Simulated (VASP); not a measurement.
# TlCrO2 (P-3m1) in VASP: single point with PBE+U

Aim: the single point of TlCrO2 with PBE+U.

Program: VASP 6.6.1. These are calculated values, not measurements. Logs are shortened: lines on timing, memory, paths and dates and some standing lists are left out, and cuts for length are marked.

## 1. The cell of the first run

Symmetry: P-3m1, No. 164, trigonal system. The conventional cell has a = 3.122 Å, b = 3.122 Å, c = 6.497 Å, α = 90.00°, β = 90.00°, γ = 120.00°. Within 2.7 Å of Cr (site symmetry -3m) lie 6 O at 2.06 Å. Tl (site symmetry -3m) has 6 O at 2.88 Å and 6 Tl at 3.12 Å and 2 Cr at 3.25 Å within 3.8 Å. O (site symmetry 3m) has 3 Cr at 2.06 Å and 3 O at 2.69 Å within 2.7 Å.

## 2. Single point, PBE+U, collinear spin, antiferromagnetic start

The input, INCAR:

```
PREC = Accurate ; ENCUT = 520
EDIFF = 1E-7 ; ISMEAR = -1
SIGMA = 0.03 ; LREAL = F
LASPH = T ; NELM = 150
ALGO = Normal ; ISIF = 2
LWAVE = F ; LCHARG = F
ISPIN = 2 ; MAGMOM = 2.82 -2.82 0 0 -0.03 0.03 0.03 -0.03
LORBIT = 11 ; LMAXMIX = 4
LDAU = T ; LDAUTYPE = 2
LDAUL = 2 -1 -1 ; LDAUU = 4.55 0 0
LDAUJ = 0 0 0 ; LDAUPRINT = 1
GGA = PE ; NBANDS = 51
KPAR = 4
```

The input, KPOINTS:

```
Automatic mesh
0
Gamma
  8 5 8
```

The input, POSCAR:

```
TlCrO2
1.0
   -3.1224205980      0.0000002500      0.0000000000
    0.0000004320      5.4081911180      0.0000000000
    1.5612100830     -2.7040956840     -6.4969102430
Cr Tl O
2 2 4
Direct
    0.7500000000      0.7500000000      0.5000000000
    0.2500000000      0.2500000000      0.5000000000
    0.0000000000      0.0000000000      0.0000000000
    0.5000000000      0.5000000000      0.0000000000
    0.1731925120      0.8398591800      0.3463850260
    0.6731925130      0.3398591800      0.3463850260
    0.8268074880      0.1601408200      0.6536149740
    0.3268074870      0.6601408200      0.6536149740
```

Potentials or basis: VASP PAW PBE potentials, release 64 (Cr_pv, Tl_d, O).

On the command line:

```bash
$ cat potpaw_PBE.64/Cr_pv/POTCAR potpaw_PBE.64/Tl_d/POTCAR potpaw_PBE.64/O/POTCAR > POTCAR
$ mpirun -np 4 vasp_std > vasp.out
```

OUTCAR:

```text
PREC = Accurate
   ENCUT = 520
   EDIFF = 1E-7
   ISMEAR = -1
   LREAL = F
   LASPH = T
   NELM = 150
   ISIF = 2
   ISPIN = 2
   LORBIT = 11
   GGA = PE

 ion  position               nearest neighbor table
   1  0.750  0.750  0.500-   6 2.06   7 2.06   5 2.06   8 2.06   8 2.06   5 2.06   2 3.12   2 3.12
                             2 3.12   2 3.12   3 3.25   4 3.25
   2  0.250  0.250  0.500-   5 2.06   8 2.06   7 2.06   6 2.06   6 2.06   7 2.06   1 3.12   1 3.12
                             1 3.12   1 3.12   4 3.25   3 3.25
   3  0.000  0.000  0.000-   5 2.88   7 2.88   6 2.88   8 2.88   8 2.88   6 2.88   4 3.12   4 3.12
                             4 3.12   4 3.12   2 3.25   1 3.25
   4  0.500  0.500  0.000-   6 2.88   8 2.88   5 2.88   7 2.88   5 2.88   7 2.88   3 3.12   3 3.12
                             3 3.12   3 3.12   1 3.25   2 3.25
   5  0.173  0.840  0.346-   2 2.06   1 2.06   1 2.06   3 2.88   4 2.88   4 2.88
   6  0.673  0.340  0.346-   1 2.06   2 2.06   2 2.06   4 2.88   3 2.88   3 2.88
   7  0.827  0.160  0.654-   1 2.06   2 2.06   2 2.06   3 2.88   4 2.88   4 2.88
   8  0.327  0.660  0.654-   2 2.06   1 2.06   1 2.06   4 2.88   3 2.88   3 2.88

  LATTYP: Found a body centered orthorhombic cell.
 ALAT       =     3.1224205980
 B/A-ratio  =     1.7320508075
 C/A-ratio  =     4.1614574585

  Lattice vectors:

 A1 = (  -1.5612100830,   2.7040956840,   6.4969102430)
 A2 = (   1.5612100830,  -2.7040956840,   6.4969102430)
 A3 = (   1.5612105150,   2.7040954340,  -6.4969102430)

Analysis of symmetry for initial positions (statically):
=====================================================================
 Subroutine PRICEL returns following result:

  LATTYP: Found a hexagonal cell.
 ALAT       =     3.1224205980
 C/A-ratio  =     2.0807287292
[... 12 lines left out ...]
 Subroutine GETGRP returns: Found  4 space group operations
 (whereof  4 operations were pure point group operations)
 out of a pool of  8 trial point group operations.

The static configuration has the point symmetry C_2h.

Analysis of symmetry for dynamics (positions and initial velocities):
=====================================================================
 Subroutine PRICEL returns following result:

  LATTYP: Found a hexagonal cell.
 ALAT       =     3.1224205980
 C/A-ratio  =     2.0807287292
[... 12 lines left out ...]
 Subroutine GETGRP returns: Found  4 space group operations
 (whereof  4 operations were pure point group operations)
 out of a pool of  8 trial point group operations.

The dynamic configuration has the point symmetry C_2h.

Analysis of structural, dynamic, and magnetic symmetry:
=====================================================================
 Subroutine PRICEL returns following result:

  LATTYP: Found a hexagonal cell.
 ALAT       =     3.1224205980
 C/A-ratio  =     2.0807287292
[... 12 lines left out ...]
 Subroutine GETGRP returns: Found  4 space group operations
 (whereof  4 operations were pure point group operations)
 out of a pool of  8 trial point group operations.

The overall configuration has the point symmetry C_2h.

 Subroutine INISYM returns: Found  4 space group operations
 (whereof  4 operations are pure point group operations),
 and found     2 'primitive' translations

----------------------------------------------------------------------------------------

                                     Primitive cell
[... 186 lines left out ...]
  o =  0.1949  v =  0.0000  0.0000  0.0000  0.0000  0.0000 -0.6617  0.0000 -0.0000 -0.7497 -0.0000      0.0000  0.0000  0.0000  0.0000  0.0000  0.0000  0.0000  0.0000  0.0000  0.0000
  o =  0.2873  v =  0.6473 -0.0000 -0.0000  0.7623  0.0000  0.0000  0.0000  0.0000  0.0000  0.0000      0.0000  0.0000  0.0000  0.0000  0.0000  0.0000  0.0000  0.0000  0.0000  0.0000
  o =  0.2990  v = -0.0000  0.7679  0.0040  0.0000  0.6406  0.0000  0.0000  0.0000  0.0000  0.0000      0.0000  0.0000  0.0000  0.0000  0.0000  0.0000  0.0000  0.0000  0.0000  0.0000
  o =  0.9412  v =  0.0000 -0.0507 -0.9965 -0.0000  0.0671  0.0000  0.0000  0.0000  0.0000  0.0000      0.0000  0.0000  0.0000  0.0000  0.0000  0.0000  0.0000  0.0000  0.0000  0.0000
  o =  0.9504  v =  0.7623  0.0000  0.0000 -0.6473  0.0000  0.0000  0.0000  0.0000  0.0000  0.0000      0.0000  0.0000  0.0000  0.0000  0.0000  0.0000  0.0000  0.0000  0.0000  0.0000
  o =  0.9515  v =  0.0000  0.6386 -0.0840  0.0000 -0.7650  0.0000  0.0000  0.0000  0.0000  0.0000      0.0000  0.0000  0.0000  0.0000  0.0000  0.0000  0.0000  0.0000  0.0000  0.0000

atom =   2  type =  1  l = 2

 onsite density matrix

spin component  1

  0.1071 -0.0000  0.0000  0.0775  0.0000
 -0.0000  0.1228  0.0009 -0.0000  0.0745
  0.0000  0.0009  0.0402  0.0000 -0.0009
  0.0775 -0.0000  0.0000  0.1265  0.0000
  0.0000  0.0745 -0.0009  0.0000  0.1064

spin component  2

  0.6726  0.0000  0.0000 -0.3271 -0.0000
  0.0000  0.5667 -0.0025  0.0000 -0.3209
  0.0000 -0.0025  0.9412 -0.0000 -0.0010
 -0.3271  0.0000 -0.0000  0.5651 -0.0000
 -0.0000 -0.3209 -0.0010 -0.0000  0.6837

 occupancies and eigenvectors

  o =  0.0386  v = -0.0000 -0.5176  0.6316 -0.0000  0.5773  0.0000  0.0000  0.0000  0.0000  0.0000      0.0000  0.0000  0.0000  0.0000  0.0000  0.0000  0.0000  0.0000  0.0000  0.0000
  o =  0.0386  v =  0.7497  0.0000  0.0000 -0.6617  0.0000  0.0000  0.0000  0.0000  0.0000  0.0000      0.0000  0.0000  0.0000  0.0000  0.0000  0.0000  0.0000  0.0000  0.0000  0.0000
  o =  0.0412  v = -0.0000 -0.4211 -0.7753 -0.0000  0.4707  0.0000  0.0000  0.0000  0.0000  0.0000      0.0000  0.0000  0.0000  0.0000  0.0000  0.0000  0.0000  0.0000  0.0000  0.0000
  o =  0.1895  v =  0.0000 -0.7448 -0.0005 -0.0000 -0.6673  0.0000  0.0000  0.0000  0.0000  0.0000      0.0000  0.0000  0.0000  0.0000  0.0000  0.0000  0.0000  0.0000  0.0000  0.0000
  o =  0.1949  v = -0.6617  0.0000 -0.0000 -0.7497 -0.0000  0.0000  0.0000  0.0000  0.0000  0.0000      0.0000  0.0000  0.0000  0.0000  0.0000  0.0000  0.0000  0.0000  0.0000  0.0000
  o =  0.2873  v =  0.0000  0.0000  0.0000  0.0000  0.0000  0.6473 -0.0000 -0.0000  0.7623  0.0000      0.0000  0.0000  0.0000  0.0000  0.0000  0.0000  0.0000  0.0000  0.0000  0.0000
  o =  0.2990  v =  0.0000  0.0000  0.0000  0.0000  0.0000  0.0000 -0.7679 -0.0040 -0.0000 -0.6406      0.0000  0.0000  0.0000  0.0000  0.0000  0.0000  0.0000  0.0000  0.0000  0.0000
  o =  0.9412  v =  0.0000  0.0000  0.0000  0.0000  0.0000 -0.0000  0.0507  0.9965  0.0000 -0.0671      0.0000  0.0000  0.0000  0.0000  0.0000  0.0000  0.0000  0.0000  0.0000  0.0000
  o =  0.9504  v =  0.0000  0.0000  0.0000  0.0000  0.0000  0.7623  0.0000  0.0000 -0.6473  0.0000      0.0000  0.0000  0.0000  0.0000  0.0000  0.0000  0.0000  0.0000  0.0000  0.0000
  o =  0.9515  v =  0.0000  0.0000  0.0000  0.0000  0.0000  0.0000  0.6386 -0.0840  0.0000 -0.7650      0.0000  0.0000  0.0000  0.0000  0.0000  0.0000  0.0000  0.0000  0.0000  0.0000

 number of electron      73.9999999 magnetization       0.0000000

 Free energy of the ion-electron system (eV)
  ---------------------------------------------------
  ext. energy  EPLUGINS =         0.00000000
  ---------------------------------------------------
  free energy    TOTEN  =       -48.97790815 eV

  energy without entropy =      -48.97789997  energy(sigma->0) =      -48.97790406

 E-fermi :   5.8891     XC(G=0): -11.2730

 val. band max:        5.6481289670   @ k =  -0.0000   0.4000   0.5000
 cond. band min:       6.0762549911   @ k =   0.0000   0.0000   0.0000
 fundamental gap:      0.4281260241
 Fermi energy:         5.8890944277

 spin component 1

 k-point     1 :       0.0000    0.0000    0.0000
  band No.  band energies     occupation
      1     -37.9115      1.00000
      2     -37.8693      1.00000
      3     -37.8617      1.00000
      4     -34.9175      1.00000
      5     -34.8701      1.00000
      6     -34.6956      1.00000
[... 2489 lines left out ...]
     48      11.7264      0.00000
     49      12.9584      0.00000

 [... further k-points ...]

 [bands above 49 left out]

------------------------ aborting loop because EDIFF is reached ----------------------------------------

  FORCE on cell =-STRESS in cart. coord.  units (eV):
  Direction    XX          YY          ZZ          XY          YZ          ZX
  --------------------------------------------------------------------------------------
  -------------------------------------------------------------------------------------
  Total        1.1850696      0.9065507      1.1642618     -0.0000000     -0.1189471     -0.0000000
  in kB       17.3062968     13.2389149     17.0024275     -0.0000003     -1.7370570     -0.0000001
  external PRESSURE =      15.8492131 kB  Pullay stress =       0.0000000 kB

 VOLUME and BASIS-vectors are now :
 -----------------------------------------------------------------------------
  energy-cutoff  :      520.00
  volume of cell :      109.71
      direct lattice vectors                 reciprocal lattice vectors
    -3.122420598  0.000000250  0.000000000    -0.320264349  0.000000026 -0.076959659
     0.000000432  5.408191118  0.000000000     0.000000015  0.184904708 -0.076959659
     1.561210083 -2.704095684 -6.496910243     0.000000000  0.000000000 -0.153919319

 POSITION                                       TOTAL-FORCE (eV/Angst)
 -----------------------------------------------------------------------------------
     -1.56121      2.70410     -3.24846        -0.000000      0.000000     -0.000000
      0.00000      0.00000     -3.24846         0.000000      0.000000     -0.000000
      0.00000      0.00000      0.00000        -0.000000     -0.000000     -0.000000
     -1.56121      2.70410      0.00000        -0.000000      0.000000     -0.000000
      0.00000      3.60546     -2.25043        -0.000000     -0.031723      0.268893
     -1.56121      0.90137     -2.25043        -0.000000     -0.031723      0.268893
     -1.56121     -0.90137     -4.24648         0.000000      0.031723     -0.268893
      0.00000      1.80273     -4.24648         0.000000      0.031723     -0.268893
 -----------------------------------------------------------------------------------
    total drift:                                0.000000      0.000000      0.000000

  FREE ENERGIE OF THE ION-ELECTRON SYSTEM (eV)
  ---------------------------------------------------
  free  energy   TOTEN  =       -48.9779081471 eV

  energy  without entropy=      -48.9778999671  energy(sigma->0) =      -48.97790406

 total charge

# of ion       s       p       d       tot
------------------------------------------
    1        0.282   6.299   3.906  10.487
    2        0.282   6.299   3.906  10.487
    3        1.247   0.272   9.682  11.200
    4        1.247   0.272   9.682  11.200
    5        1.562   3.428   0.000   4.990
    6        1.562   3.428   0.000   4.990
    7        1.562   3.428   0.000   4.990
    8        1.562   3.428   0.000   4.990
--------------------------------------------------
tot          9.307  26.851  27.176  63.334

 magnetization (x)

# of ion       s       p       d       tot
------------------------------------------
    1        0.024   0.026   2.920   2.971
    2       -0.024  -0.026  -2.920  -2.971
    3        0.000   0.000   0.000   0.000
    4        0.000   0.000   0.000   0.000
    5       -0.001  -0.017   0.000  -0.018
    6        0.001   0.017   0.000   0.018
    7        0.001   0.017   0.000   0.018
    8       -0.001  -0.017   0.000  -0.018
--------------------------------------------------
tot          0.000   0.000   0.000   0.000
```

Wall time 6.8 min (4 MPI ranks of Intel Xeon Platinum 8259CL at 2.50GHz (Skylake/Cascade Lake), shared host); peak memory 0.79 GiB.

What came out:

```yaml
Free_energy: -48.9779 eV
Pressure: 1.6 GPa
Largest_force: 0.271 eV/Å
Band_gap_on_the_k_mesh: 0.43 eV
Net_moment: 0.00 μB per cell
Site_moments: Cr +2.97, -2.97; Tl +0.00; O -0.02, +0.02 (each value once) μB
Valence_electrons_inside_the_program's_atomic_spheres: Cr 10.49; Tl 11.20; O 4.99
```

Forces on the atoms (eV/Å):
```
Cr   0.000  0.000  0.000
Cr   0.000  0.000  0.000
Tl   0.000  0.000  0.000
Tl   0.000  0.000  0.000
O    0.000 -0.032  0.269
O    0.000 -0.032  0.269
O    0.000  0.032 -0.269
O    0.000  0.032 -0.269
```

Eigenvalues of the final occupation matrices:
| site | spin | trace | eigenvalues |
| --- | --- | --- | --- |
| site 1 d | 1 | 3.43 | 0.29 0.30 0.94 0.95 0.95 |
| site 1 d | 2 | 0.50 | 0.04 0.04 0.04 0.19 0.19 |
| site 2 d | 1 | 0.50 | 0.04 0.04 0.04 0.19 0.19 |
| site 2 d | 2 | 3.43 | 0.29 0.30 0.94 0.95 0.95 |

Caveat: spin-orbit coupling is left out, which moves the levels of the heavy elements. The state reached can hang on the start; a lower one may exist.
